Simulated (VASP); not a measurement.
These are LDA (Ceperley-Alder, Perdew-Zunger), VASP's LDA PAW potentials (set 64) (plane waves; VASP 6.6.1) values and carry that method's errors.

The input files of a VASP run:

**INCAR**
```
ALGO=Normal
EDIFF=1E-6
ENCUT=400
ISMEAR=0
LASPH=.TRUE.
LCHARG=.FALSE.
LMAXMIX=4
LORBIT=11
LREAL=.FALSE.
LVHAR=.TRUE.
LWAVE=.FALSE.
NELM=100
NELMIN=4
PREC=Normal
SIGMA=0.05
SYSTEM=CdI2 monolayer
```

KPOINTS:
```
Automatic mesh
0
gamma
  12 12 1
```

**POSCAR**
```
CdI2 monolayer
1
    4.1542304014    -0.0000000000     0.0000000000
   -2.0771152007     3.5976693339    -0.0000000000
    0.0000000000     0.0000000000    19.1308986801
I Cd
2 1
Direct
  0.6666670000   0.3333330000   0.4109536733
  0.3333330000   0.6666670000   0.5890463267
  0.0000000000   1.0000000000   0.5000000000
```

POTCAR, in this order: I Cd (LDA.64 set). Program: vasp_std. Read from the step before: WAVECAR.

Unless said otherwise, spin-orbit coupling is left out, though it shifts the bands of the heavy elements here.

Estimate the energy per atom (σ→0), band gap (on the k-mesh).

```json
{
  "energy per atom (σ→0)": "-226.9 kJ/mol-atom",
  "band gap (on the k-mesh)": "2.32 eV"
}
```

File OSZICAR:
```
       N       E                     dE             d eps       ncg     rms          rms(c)
DAV:   1    -0.705460565448E+01   -0.70546E+01   -0.90532E-03   713   0.140E+00    0.964E-03
DAV:   2    -0.705460448047E+01    0.11740E-05   -0.68323E-07   688   0.104E-02    0.455E-03
DAV:   3    -0.705460566489E+01   -0.11844E-05   -0.26971E-07   557   0.603E-03    0.964E-04
DAV:   4    -0.705460574756E+01   -0.82673E-07   -0.67736E-08   492   0.367E-03
   1 F= -.70546057E+01 E0= -.70546057E+01  d E =-.878922E-12
```

The cell is a sheet with vacuum, built from CdI2 (1T layered).
